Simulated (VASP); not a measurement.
Input:

```
CELL_PARAMETERS angstrom
      3.25266     0.00000     0.00000
      0.00000     3.25266     0.00000
      0.00000     0.00000     3.25266
ATOMIC_POSITIONS crystal
  Zr 0.50000 0.50000 0.50000
  Cu 0.00000 0.00000 0.00000
```

Computed with PBE GGA, VASP's PBE PAW potentials (set 64) (plane waves; VASP 6.6.1). Numerical set-up: 400 eV cut-off, 10×10×10 Γ-centred mesh, first-order Methfessel-Paxton smearing of 0.10 eV, potentials Zr_sv Cu.

Predict the energy per atom (σ→0), pressure.

```yaml
energy per atom (σ→0): -6.238 eV/atom
pressure: 1.91 GPa
```

Total energies compare only between runs with the same potentials, cut-off and functional.

The structure comes from a computed database's ZrCu entry (Pm-3m); how it stands against other phases isn't given here. The cell was not relaxed at this level. The electron count is odd and the run is not spin-polarised, which forces a metal.
